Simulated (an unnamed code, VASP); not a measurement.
## Cross-check of PtS2 between VASP and the unnamed code

One calculation is typed for both programs; each brings its own data sets. How far apart do they land? The cell is generated by rule, not measured, and may not be a known phase. The cell is taken from a series of runs on this material, whose earlier steps may have relaxed, scaled, displaced or heated it; both programs get it as it stands.

Method: plane waves, with VASP 6.6.1 beside it; PBE, in the unnamed code.

The structure was built from a prototype and need not be the compound's stable phase.

## (1) Starting point

Symmetry: P4_2/mnm, No. 136, tetragonal system. Conventional cell: a = 5.451 Å, b = 5.451 Å, c = 3.821 Å, α = 90.00°, β = 90.00°, γ = 90.00°. Pt has 6 S at 2.39 to 2.41 Å nearest. Nearest to S lie 3 Pt at 2.39 to 2.41 Å. Farther neighbours and most contacts between anions are not listed.

## (2) the unnamed code: zone-centre phonons, PBE

The unnamed code runs on its default PAW (the set named soft_2) files.

Second derivatives magnify differences that forces hide, and they need a tight electronic threshold.

input.yaml reads:

```yaml
crystal:
  lattice:
    - [5.4509941254, 0.0, 0.0]
    - [0.0, 5.4509941254, 0.0]
    - [0.0, 0.0, 3.8209341452]
  atoms:
    - { symbol: Pt, position: [0.0, 0.0, 0.0] }
    - { symbol: Pt, position: [0.5, 0.5, 0.5] }
    - { symbol: S, position: [0.309970807, 0.309970807, 0.0] }
    - { symbol: S, position: [0.690029193, 0.690029193, 0.0] }
    - { symbol: S, position: [0.809970807, 0.190029193, 0.5] }
    - { symbol: S, position: [0.190029193, 0.809970807, 0.5] }
kpoints:
  mp_grid: { grid: [6, 6, 8] }
hamiltonian:
  xc: pbe
scf:
  occupations: { method: methfessel_paxton, width: 0.15 }
output:
  eigenvalues: true
phonons:
  method: dfpt
```

Started as:

```sh
> dft run input.yaml --threads 8 --pin off --max-ram 14336MiB --backend cpu --events-out ev --progress --plain --runs-dir out
```

Numbers of over 12 decimals in the logs are rounded to 6 here.

Output:

```text
zone centre: on kpoints.mp_grid the ground state, and the responses unless they are solved on pairs of k-points, stand on 100 of the mesh's 288 k-points, reduced under 2 symmetry operations, with k and −k counted as one. Each operation leaves every solved displacement unchanged or reverses it
Engine: dft, aarch64-unknown-linux-gnu
Pseudopotentials: kind: paw
Pseudopotential: Pt, paw, valence charge 18, recommended cutoff 420 eV (normal), Pt.paw
Pseudopotential: S, paw, valence charge 6, recommended cutoff 420 eV (normal), S.paw
Functional definition: PBE
  parameter kappa = 0.804
  parameter beta = 0.066725
  exchange = pbe_x(kappa = kappa, mu = beta*pi^2/3)
  correlation = pbe_c(beta = beta)
Crystal: 6 atoms, lattice volume = 113.533 Å³
Basis set: ecut = 420 eV, 2217 PW (Γ), exchange–correlation on 80×80×60 points (8 copies of the dense FFT grid, shifted against one another)
Bands: 36, of which v1, the nominal top of the filled ones, is band 30 counted from 1 (29 counted from 0)
Symmetry: 16 space group operations
k-points: 100 of 288 (irreducible under 2 space group operations, time reversal used)
Non-local potential: Pt, projectors of the file, l = 0: 3, l = 1: 2, l = 2: 2, l = 3: 1
Non-local potential: S, projectors of the file, l = 0: 2, l = 1: 2, l = 2: 2
PAW form: soft (Blöchl's): semilocal exchange-correlation on the pseudo side does not see the compensation charge
PAW one-centre angular grid: Pt, 590 points (default); XC on 64 Gauss nodes
PAW one-centre angular grid: S, 110 points (default); XC on 64 Gauss nodes
Initial density: superposition of atomic densities (neutral atoms: chi_scale 0, normalization atom), corrected by the library's trained network
Initial wavefunctions: pseudopotential atomic-orbital guess
Functional: x = pbe(κ = 0.804, μ = 0.219515), c = pbe(β = 0.066725)
SCF iter   1: F=—  HF=-28654.455616 eV  |F-HF|=—  |Δ(HF+E_count)|=         —  Δρ=5.54e-3  dr2=3.38e-2  ethr=1.77e-3  ⟨swp⟩=6.2  Hψ=14669  notcnv=0
preconditioner: auto → Kerker (q_TF=auto, 2.453 Å⁻¹)  [metal: Δε(μ)=0.030 eV  Ē_g=8.277 eV  σ=0.150 eV  W_gap=0.17  n_scr=30 (ndim 8)  ℏωp=23.1 eV  f_vac=0.000  D(μ)=7.09/eV (n_scr^D=68)]
SCF iter   2: F=—  HF=-28654.451809 eV  |F-HF|=—  |Δ(HF+E_count)|=   3.81e-3  S|Δr|=    0.00e0  Δρ=2.78e-3  dr2=9.90e-3  ethr=5.64e-5  ⟨swp⟩=1.4  Hψ=4598  notcnv=0
SCF iter   3: F=—  HF=-28654.450330 eV  |F-HF|=—  |Δ(HF+E_count)|=   1.48e-3  S|Δr|=    0.00e0  Δρ=4.61e-4  dr2=1.63e-4  ethr=1.65e-5  ⟨swp⟩=2.6  Hψ=5579  notcnv=0
SCF iter   4: F=—  HF=-28654.450357 eV  |F-HF|=—  |Δ(HF+E_count)|=   2.69e-5  S|Δr|=    0.00e0  Δρ=1.16e-4  dr2=2.58e-5  ethr=2.71e-7  ⟨swp⟩=2.2  Hψ=5771  notcnv=0
SCF iter   5: F=—  HF=-28654.450363 eV  |F-HF|=—  |Δ(HF+E_count)|=   6.09e-6  S|Δr|=    0.00e0  Δρ=3.37e-5  dr2=2.08e-6  ethr=4.30e-8  ⟨swp⟩=2.4  Hψ=5245  notcnv=0
SCF iter   6: F=—  HF=-28654.450364 eV  |F-HF|=—  |Δ(HF+E_count)|=   1.30e-6  S|Δr|=    0.00e0  Δρ=1.10e-5  dr2=1.98e-7  ethr=3.46e-9  ⟨swp⟩=2.0  Hψ=5452  notcnv=0
SCF iter   7: F=—  HF=-28654.450364 eV  |F-HF|=—  |Δ(HF+E_count)|=   1.74e-7  S|Δr|=    0.00e0  Δρ=2.74e-6  dr2=1.06e-8  ethr=3.30e-10  ⟨swp⟩=2.0  Hψ=5707  notcnv=0
SCF iter   8: F=—  HF=-28654.450364 eV  |F-HF|=—  |Δ(HF+E_count)|=   7.14e-9  S|Δr|=    0.00e0  Δρ=6.13e-7  dr2=5.33e-10  ethr=1.77e-11  ⟨swp⟩=2.0  Hψ=5729  notcnv=0
SCF iter   9: F=—  HF=-28654.450364 eV  |F-HF|=—  |Δ(HF+E_count)|=  3.89e-10  S|Δr|=    0.00e0  Δρ=1.45e-7  dr2=2.40e-11  ethr=1.00e-12  ⟨swp⟩=2.0  Hψ=5468  notcnv=0
SCF iter  10: F=-28654.450364 eV  HF=-28654.450364 eV  |F-HF|=0.00e0  |Δ(HF+E_count)|=  1.82e-11  S|Δr|=    0.00e0  Δρ=3.33e-8  dr2=1.06e-12  ethr=1.00e-12  ⟨swp⟩=7.5  Hψ=16460  notcnv=0
SCF 1 converged in 10 iterations: F = -28654.450364 eV  dr2 = 1.06e-12
  greatest PAW one-centre occupation: 1.000 electrons in one spin orbital (limit 2), on the Pt atom at site 1 (counted from 0), in its partial waves of l = 0
DFPT response loops at Γ: preconditioner auto → Kerker (q_TF=auto, 2.453 Å⁻¹) (partly filled bands, converged f_vac=0.000); β = 1.00, the filter's whole step (`scf.mixing.beta` (0.50) is not read by the response loops under this deck's `scf.mixing.preconditioner`; to damp them name `kerker` or `kerker_dos`, under which they read `scf.mixing.beta`, and type it under 1.00, their step now; both keys bind the ground state too); Broyden in place of MSR1
SCF converged after 10 iterations
Stability not checked: this state was not tested for a lower state beside it, because cold or Methfessel-Paxton smearing, or corrected tetrahedra, fill the levels in a way that the test cannot read (fill_not_monotonic; see scf.lower_state_search)
Free energy (F): -28654.450364 eV
Harris-Foulkes:  -28654.450364 eV  (|F-HF|=0.00e0)
Internal energy: -28654.447980 eV  (E = F + TS)
E sigma→0 (E₀):  -28654.449768 eV
Entropy (-TS):   -0.002384 eV (-0.397 meV/atom)
Fermi energy:    10.089610 eV
Step filling:    the computed levels leave a gap of 0.0000 eV = 0.0 smearing widths at the electron count; against every level under it full and every level over it empty, smearing changes F+E_penalty+E_count by +1.684 meV and its σ→0 estimate by +2.280 meV
--- Per-component energies (eV) ---
  E_band       = -669.714143
  E_kinetic    = 1696.922119
  E_local      = -5720.392964  (includes V_loc(G=0)·N_el)
  E_nonlocal   = 511.457586
  E_hartree    = 2194.929736
  E_xc         = -909.613237
  E_vxc        = -952.414088  (∫ρ·V_xc dr)
  E_paw        = -21307.796370  (= ΣΔE_a)
  E_vpaw       = -595.146665  (= ΣTr[D̂ρ^β])
  E_aug_tail   = 0.000395  (compensation charges beyond the density's cutoff)
  E_ewald      = -5119.955244
  E_smearing   = -0.002384  (= −TS)
  E_closure    = 0.000000  (closes the sum)
  Σ components = -28654.450364   (vs F -28654.450364, Δ=0.00e0)
--- Band table (eV; the first three rows and the last of 100) ---
  k-point 0: bands = [... 26 lower, 8.8003, 9.7020, 9.9471, 9.9471, 10.3332, 12.6829, 12.6829, 12.8956, ... 2 higher]
  k-point 1: bands = [... 26 lower, 9.2762, 9.6518, 9.9455, 9.9455, 10.1106, 12.1579, 12.1579, 12.5222, ... 2 higher]
  k-point 2: bands = [... 26 lower, 9.5150, 9.6391, 9.8907, 9.8907, 9.9790, 11.5188, 11.5188, 11.6361, ... 2 higher]
  k-point 99: bands = [... 26 lower, 9.6864, 9.6864, 9.7711, 9.7711, 11.1804, 11.1804, 11.2333, 11.2333, ... 2 higher]
--- Phonons (Γ-DFPT): 4 representative perturbations + reference, on 100 of 288 k-points (Σ response iterations 12) ---
  k mesh reduced under 2 symmetry operations, with k and −k counted as one. Each operation leaves every solved displacement unchanged or reverses it
  ASR residual: 1.781e-5 → 0.000e0 eV/Å²; symmetrization residual: 1.364e-5 eV/Å²
  ASR residual per site (eV/Å²): 1.78e-5 1.78e-5 1.71e-5 1.71e-5 1.71e-5 1.71e-5
  Γ frequencies (cm⁻¹): -158.68 -154.07 -151.42 -151.42 0.00 0.00 0.00 92.85 114.10 114.10 280.32 280.32 323.53 333.33 333.33 338.45 355.62 394.93
  non-analytic LO–TO correction: not included (Born effective charges unavailable; polar crystals: no LO–TO splitting at Γ)
```

Run time: 24 s. Hardware: 8 threads of Arm Neoverse V2, shared host.

The column dr2 measures how far the density is from self-consistency, as an energy; F and HF (Harris–Foulkes) agree once it is small.

[end of part 1 of 3]

[Lines on the potential files, build, host, timing and source positions are cut from VASP's logs without a mark.]

[Logs are printed without paths, hosts, clocks, repeated set-up lines and the standing remarks that a program may print on its own settings, such as how far it seeks lower states.]

[Hosts, paths, dates, database ids (printed as entryN), source tags and the programs' standing remarks are cut or masked in the printed files.]

[VASP runs that did not converge can be left out without a line of their own.]
